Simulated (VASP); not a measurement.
Level of theory: PBE GGA, VASP's PBE PAW potentials (set 64) (plane waves; VASP 6.6.1).

A VASP calculation is set up with these files.

File KPOINTS:
```
Automatic mesh
0
Gamma
1 1 1
0 0 0
```

POSCAR:
```
La36O53
1
   11.8208521095     0.0000000000     0.0000000000
   -5.9104260547    10.2371572038     0.0000000000
    0.0000000000     0.0000000000    12.3173448209
La O
36 53
Direct
  0.2182917993   0.1054601868   0.3729498875
  0.1106047241   0.2215139290   0.1237341645
  0.2213686174   0.1105515983   0.8769260968
  0.1055379153   0.2186807674   0.6270898798
  0.2205108654   0.4479047758   0.3729944745
  0.1113830449   0.5565733557   0.1228098825
  0.2225832543   0.4448101639   0.8764559035
  0.1118796299   0.5554545331   0.6240187069
  0.2228512790   0.7772861943   0.3763133422
  0.1099415489   0.8876670352   0.1227295290
  0.2229459207   0.7775707156   0.8759737884
  0.1110620895   0.8891747272   0.6241482011
  0.5557231926   0.1118995407   0.3759568594
  0.4450048002   0.2222087093   0.1239923500
  0.5563152496   0.1105791470   0.8776488861
  0.4468636977   0.2193250550   0.6272882776
  0.5611239398   0.4456896522   0.3732303572
  0.4442340922   0.5556555042   0.1241051722
  0.5557624836   0.4437691803   0.8767684531
  0.4467333005   0.5602805244   0.6269860340
  0.5542910399   0.7765535748   0.3758811265
  0.4437272639   0.8876846432   0.1245371295
  0.5555403746   0.7784330532   0.8775093764
  0.4438752702   0.8878830516   0.6234688614
  0.8896020331   0.1109061709   0.3757529333
  0.7774161770   0.2229100355   0.1243776920
  0.8874022623   0.1100011061   0.8775783751
  0.7774809170   0.2225937452   0.6234367515
  0.8880034457   0.4435992842   0.3763645286
  0.7788400530   0.5553900983   0.1228337671
  0.8883722311   0.4437784514   0.8759850139
  0.7771991484   0.5547911125   0.6241856303
  0.8891184248   0.7785488901   0.3763777153
  0.7786044880   0.8890199319   0.1244647166
  0.8888011040   0.7783549700   0.8760087549
  0.7782120003   0.8887409824   0.6234252978
  0.2228711753   0.1106295904   0.1750027350
  0.1139851410   0.2247604091   0.3236159506
  0.9994105209   0.9994341098   0.9997167414
  0.2239774352   0.1135333047   0.6770371555
  0.1101610169   0.2224461860   0.8249667851
  0.9985192608   0.9984630370   0.5001401141
  0.2211437372   0.4434199100   0.1751590528
  0.1083080900   0.5557788848   0.3221671471
  0.9996494515   0.3333834627   0.9998929467
  0.2228720069   0.4419001960   0.6762844487
  0.1102671549   0.5545919582   0.8230386990
  0.9977203331   0.3329848319   0.5000095435
  0.2219625488   0.7787783523   0.1761503016
  0.1104659054   0.8854711706   0.3220749024
  0.0000836744   0.6665874407   0.0006957299
  0.2211412378   0.7778770221   0.6772032457
  0.1117148024   0.8884488625   0.8233670901
  0.0000986623   0.6666489939   0.5010804060
  0.5544886635   0.1095742205   0.1769118856
  0.4414579330   0.2220561993   0.3239003734
  0.3333538066   0.9993869166   0.9999733067
  0.5560069396   0.1086833503   0.6780686601
  0.4435831594   0.2206218954   0.8250599484
  0.3326765290   0.9977122923   0.5007500191
  0.5560201117   0.4452480841   0.1753099085
  0.4442205343   0.5519476961   0.3241650842
  0.3333730745   0.3333747208   0.9999586034
  0.5527311886   0.4430973587   0.6767022407
  0.4455874198   0.5556994805   0.8246399389
  0.5569633344   0.7779283738   0.1770744496
  0.4458093438   0.8906406043   0.3234181530
  0.3335317107   0.6671054641   0.9996655158
  0.5577534421   0.7801916676   0.6779889973
  0.4445950303   0.8895608644   0.8236259404
  0.3333127370   0.6683341028   0.5001837432
  0.8883461425   0.1119442967   0.1767478722
  0.7781066185   0.2208037852   0.3230921645
  0.6664943143   0.9998563340   0.9992754790
  0.8856643784   0.1101823770   0.6781454142
  0.7784035992   0.2221669731   0.8237248836
  0.6665074028   0.9998751832   0.4996329572
  0.8902118881   0.4446434004   0.1760625070
  0.7811710271   0.5582928214   0.3221247418
  0.6670233942   0.3331662281   0.9998153027
  0.8902537947   0.4453062823   0.6770602959
  0.7779990828   0.5563568424   0.8232400106
  0.6686268301   0.3333497582   0.5000497094
  0.8877312115   0.7764601836   0.1760912237
  0.7759561167   0.8882338449   0.3234569692
  0.6667994904   0.6668435606   0.9999484262
  0.8885238644   0.7764273169   0.6771825171
  0.7768001177   0.8879525235   0.8237477398
  0.6686229353   0.6680128775   0.5007541055
```

### INCAR
```
NELM = 100
LREAL = Auto   # projection in real space or not
ISPIN = 2
LORBIT = 11
NELMIN = 4
PREC = Normal
LASPH = .TRUE.   # aspherical one-centre terms
ISYM = 0
EDIFF = 1E-6   # SCF stop (eV)
GGA = PE
ISMEAR = 0
SIGMA = 0.05   # width (eV)
NELECT = 715.0
ALGO = Fast   # Davidson, then RMM-DIIS
LHYPERFINE = .TRUE.
SYSTEM = La36O53
NUPDOWN = 1
ENCUT = 400   # plane-wave cut-off (eV)
LWAVE = .TRUE.
LCHARG = .FALSE.
LMAXMIX = 6   # l cut-off of mixed one-centre charges
```

POTCAR, in this order: La O (PBE.64 set). Program: vasp_gam. Read from the step before: WAVECAR. The INCAR's line for the spin-polarised start is left out here.

Output

File OUTCAR:
```
 ion  position               nearest neighbor table
   1  0.218  0.105  0.373-  50 2.34  56 2.36  38 2.37  37 2.44  42 2.74  60 2.77
   2  0.111  0.222  0.124-  43 2.36  72 2.37  37 2.37  38 2.46  39 2.74  63 2.74  45 2.74
   3  0.221  0.111  0.877-  59 2.36  53 2.37  41 2.37  40 2.46  39 2.73  63 2.74  57 2.74
   4  0.106  0.219  0.627-  75 2.34  46 2.37  40 2.37  41 2.44  42 2.74  48 2.76
   5  0.221  0.448  0.373-  44 2.34  38 2.36  62 2.37  43 2.44  71 2.75  48 2.77
   6  0.111  0.557  0.123-  78 2.36  49 2.37  43 2.37  44 2.46  51 2.72  68 2.73  45 2.74
   7  0.223  0.445  0.876-  41 2.36  47 2.37  65 2.37  46 2.47  68 2.74  63 2.74  45 2.74
   8  0.112  0.555  0.624-  81 2.36  52 2.37  46 2.39  47 2.45  71 2.73  54 2.74  48 2.74
   9  0.223  0.777  0.376-  50 2.35  44 2.36  67 2.37  49 2.47  71 2.72  60 2.73  54 2.75
  10  0.110  0.888  0.123-  49 2.36  84 2.37  37 2.37  50 2.46  51 2.72  39 2.73  57 2.74
  11  0.223  0.778  0.876-  70 2.36  53 2.36  47 2.37  52 2.45  68 2.73  57 2.74  51 2.75
  12  0.111  0.889  0.624-  52 2.36  87 2.37  40 2.39  53 2.45  60 2.73  54 2.74  42 2.74
  13  0.556  0.112  0.376-  67 2.36  73 2.37  56 2.39  55 2.45  83 2.73  77 2.74  60 2.75
  14  0.445  0.222  0.124-  37 2.36  55 2.37  61 2.37  56 2.46  80 2.74  63 2.75  57 2.75
  15  0.556  0.111  0.878-  70 2.36  76 2.37  59 2.37  58 2.46  74 2.71  80 2.73  57 2.73
  16  0.447  0.219  0.627-  58 2.34  40 2.36  64 2.37  59 2.44  60 2.75  83 2.76
  17  0.561  0.446  0.373-  79 2.34  62 2.36  56 2.37  61 2.44  83 2.74  89 2.77
  18  0.444  0.556  0.124-  61 2.36  66 2.37  43 2.37  62 2.46  63 2.74  68 2.74  86 2.74
  19  0.556  0.444  0.877-  65 2.36  82 2.37  59 2.37  64 2.46  80 2.73  63 2.74  86 2.74
  20  0.447  0.560  0.627-  69 2.34  64 2.37  46 2.37  65 2.44  89 2.75  71 2.75
  21  0.554  0.777  0.376-  85 2.36  67 2.37  62 2.39  66 2.45  71 2.73  77 2.75  89 2.75
  22  0.444  0.888  0.125-  49 2.36  55 2.36  66 2.37  67 2.45  68 2.73  57 2.74  74 2.75
  23  0.556  0.778  0.878-  88 2.36  70 2.37  65 2.37  69 2.46  74 2.72  68 2.73  86 2.73
  24  0.444  0.888  0.623-  58 2.36  69 2.37  52 2.37  70 2.47  71 2.71  60 2.72  77 2.74
...
```

File OSZICAR:
```
       N       E                     dE             d eps       ncg     rms          rms(c)
DAV:   1    -0.733246236195E+03   -0.73325E+03   -0.22611E-04  3272   0.215E-02    0.696E-03
RMM:   2    -0.733246235038E+03    0.11565E-05   -0.20574E-05  2115   0.123E-02    0.384E-03
RMM:   3    -0.733246236059E+03   -0.10212E-05   -0.24579E-05  2661   0.850E-03    0.252E-03
RMM:   4    -0.733246236278E+03   -0.21837E-06   -0.49367E-06  1777   0.463E-03
   1 F= -.73324624E+03 E0= -.73324622E+03  d E =-.339860E-04  mag=     1.0000
```

**OUTCAR**
```
------------------------ aborting loop because EDIFF is reached ----------------------------------------
  FORCE on cell =-STRESS in cart. coord.  units (eV):
  Direction    XX          YY          ZZ          XY          YZ          ZX
  --------------------------------------------------------------------------------------
  Total      -14.9562856    -15.2029088    -14.0335559     -0.1896622     -0.0086001      0.0270862
  in kB      -16.0764101    -16.3415037    -15.0845742     -0.2038666     -0.0092442      0.0291148
  external PRESSURE =     -15.8341627 kB  Pullay stress =       0.0000000 kB
  volume of cell :     1490.55
      direct lattice vectors                 reciprocal lattice vectors
    11.820852110  0.000000000  0.000000000     0.084596270  0.048841684  0.000000000
    -5.910426055 10.237157204  0.000000000     0.000000000  0.097683369  0.000000000
     0.000000000  0.000000000 12.317344821     0.000000000  0.000000000  0.081186328
 POSITION                                       TOTAL-FORCE (eV/Angst)
 -----------------------------------------------------------------------------------
      1.95708      1.07961      4.59375        -0.001065      0.000789     -0.018759
     -0.00180      2.26767      1.52408         0.012977     -0.006315     -0.002122
      1.96336      1.13173     10.80140         0.003550      0.009317      0.003128
     -0.04495      2.23867      7.72408         0.003865      0.002593      0.008374
     -0.04068      4.58527      4.59430        -0.000247      0.005416     -0.018865
     -1.97294      5.69773      1.51269        -0.002268      0.001994     -0.002806
      0.00211      4.55359     10.79561         0.006813     -0.007718      0.014038
     -1.96046      5.68628      7.68625        -0.005842      0.001721      0.005380
     -1.95980      7.95720      4.63518         0.004866     -0.002664     -0.008299
     -3.94689      9.08719      1.51170        -0.001379      0.000197     -0.002549
     -1.96036      7.96011     10.78967        -0.000855     -0.000567      0.005532
     -3.94255      9.10262      7.68785         0.000419      0.000999      0.002375
      5.90775      1.14553      4.63079         0.002897      0.004416     -0.012144
      3.94699      2.27479      1.52726        -0.004807      0.010043     -0.010673
      5.92255      1.13202     10.81030        -0.001160     -0.001689      0.009177
      3.98601      2.24527      7.72653         0.004628      0.010087      0.002832
      3.99875      4.56260      4.59721        -0.002208      0.003400     -0.026390
      1.96706      5.68833      1.52865        -0.008116     -0.006649     -0.009916
      3.94672      4.54293     10.79946        -0.009157     -0.005688      0.005886
      1.96927      5.73568      7.72280        -0.007580      0.004007      0.006833
      1.96243      7.94970      4.62986        -0.002951      0.004972     -0.005929
     -0.00136      9.08737      1.53397        -0.010335     -0.010847      0.002142
      1.96609      7.96894     10.80859         0.000290      0.003908      0.013421
     -0.00078      9.08940      7.67948        -0.003308      0.002374      0.004348
      9.86035      1.13536      4.62828         0.002372     -0.004931     -0.002309
      7.87223      2.28197      1.53200        -0.003908      0.010188      0.003900
      9.83970      1.12610     10.80944         0.003345      0.000365      0.011545
      7.87486      2.27873      7.67909         0.000495      0.000081      0.006231
      7.87510      4.54120      4.63581        -0.007147     -0.005808     -0.009170
      5.92396      5.68562      1.51299         0.001597     -0.005098     -0.005640
      7.87840      4.54303     10.78981        -0.001265     -0.005067      0.003604
      5.90810      5.67948      7.68831        -0.000573      0.002096     -0.000071
      5.90858      7.97013      4.63597        -0.002047      0.006452     -0.009553
      3.94928      9.10104      1.53307         0.014638     -0.003513      0.005088
      5.90598      7.96814     10.79010         0.002529      0.000041      0.004221
      3.94629      9.09818      7.67894         0.003681     -0.000755      0.004814
      1.98066      1.13253      2.15557        -0.001198     -0.003272     -0.004337
      0.01897      2.30091      3.98609         0.003398      0.002153      0.004495
      5.90680     10.23136     12.31386        -0.005981     -0.010553     -0.001467
      1.97657      1.16226      8.33930        -0.005187      0.000942     -0.002064
     -0.01255      2.27722     10.16140         0.002262     -0.005708     -0.004220
      5.90201     10.22142      6.16040        -0.006089     -0.010488      0.009597
     -0.00669      4.53936      2.15749        -0.003960     -0.000482     -0.004776
     -2.00460      5.68960      3.96824         0.002662     -0.002458      0.002240
      9.84627      3.41290     12.31603        -0.009055     -0.001854     -0.004716
      0.02272      4.52380      8.33003        -0.006809      0.003667      0.009063
     -1.97442      5.67745     10.13765         0.005919     -0.000309     -0.001695
      9.82582      3.40882      6.15879        -0.007723     -0.000534      0.016651
     -1.97913      7.97248      2.16970         0.005292     -0.003484     -0.001643
     -3.92771      9.06471      3.96711         0.000792      0.002220      0.000517
     -3.93883      6.82396      0.00857         0.001380     -0.002711     -0.001410
     -1.98351      7.96325      8.34135         0.007344     -0.006601      0.008695
     -3.93055      9.09519     10.14170        -0.002845      0.007233     -0.005604
     -3.93901      6.82459      6.17198         0.001023     -0.000124      0.019278
      5.90690      1.12173      2.17908         0.003514     -0.000747     -0.004418
      3.90596      2.27322      3.98959         0.000443      0.005355      0.004293
     -1.96628     10.23088     12.31702         0.004551     -0.010775     -0.007369
      5.93011      1.11261      8.35201         0.001224      0.002767      0.008068
      3.93956      2.25854     10.16255         0.009446      0.006792     -0.003311
     -1.96438     10.21374      6.16791         0.012055     -0.010151     -0.001157
      3.94103      4.55807      2.15935        -0.003006      0.003675     -0.008268
      1.98882      5.65038      3.99285        -0.003372      0.000890     -0.001470
      1.97037      3.41281     12.31683         0.000062     -0.001560     -0.008633
      3.91486      4.53606      8.33517         0.003534      0.004153      0.003364
      1.98280      5.68878     10.15737        -0.006373      0.008301      0.003168
      1.98589      7.96378      2.18109        -0.002269      0.002199     -0.006917
      0.00578      9.11763      3.98365         0.000367     -0.000049     -0.006736
     -0.00025      6.82926     12.31322        -0.004008      0.004436      0.000460
      1.98186      7.98694      8.35102        -0.005333      0.002823      0.007749
     -0.00219      9.10657     10.14488        -0.005049     -0.010766      0.001323
     -0.01010      6.84184      6.16094        -0.003101      0.004299      0.006654
      9.83937      1.14599      2.17706         0.001191     -0.000640     -0.001633
      7.89284      2.26040      3.97964        -0.000602     -0.002756     -0.003455
      1.96895     10.23569     12.30842         0.001132     -0.001980     -0.012615
      9.81808      1.12795      8.35295         0.009363      0.000847      0.006285
      7.88829      2.27436     10.14610        -0.003522      0.004631      0.002079
      1.96900     10.23588      6.15415        -0.000337      0.000297     -0.002566
      7.89503      4.55188      2.16862        -0.001674     -0.006950     -0.000035
      5.93436      5.71533      3.96772        -0.006819     -0.001271      0.002975
      5.91563      3.41068     12.31507         0.008922     -0.000836      0.000303
      7.89161      4.55867      8.33959        -0.003932      0.000105      0.010991
      5.90831      5.69551     10.14013        -0.006954     -0.009709     -0.003732
      5.93350      3.41255      6.15928         0.005627     -0.004275      0.006300
      5.90453      7.94874      2.16898         0.000580      0.003611     -0.000254
      3.92262      9.09299      3.98413        -0.000359      0.000237     -0.007506
      3.94081      6.82658     12.31671         0.005987      0.006385     -0.005751
      5.91409      7.94841      8.34109         0.001046      0.002882      0.007712
      3.93426      9.09011     10.14638         0.010156     -0.001472      0.000050
      3.95545      6.83855      6.16796         0.003538      0.013469     -0.002228
 -----------------------------------------------------------------------------------
    total drift:                                0.002943     -0.001754      0.001941
  FREE ENERGIE OF THE ION-ELECTRON SYSTEM (eV)
  ---------------------------------------------------
  free  energy   TOTEN  =      -733.2462362776 eV

  energy  without entropy=     -733.2462022916  energy(sigma->0) =     -733.24621928
...
```
(Selected blocks of OUTCAR.)

At this cut-off the stress carries a Pulay error, which pulls relaxed volumes low. The cell is charged, with a uniform compensating background.  The supercell is sampled at Γ alone, which is coarse: total energies, pressure and levels can be off, energies of defects by several tenths of an eV. The run has a spin-polarised start.

The cell is a supercell of trigonal La2O3 (P-3m1) with one oxygen vacancy, charge -1. The total moment is held at 1 μB. The unpaired electron is spread thinly over all the La atoms (site moments of 0.010 to 0.017 μB), so this is a delocalised electron beside the vacancy, not one bound at it.
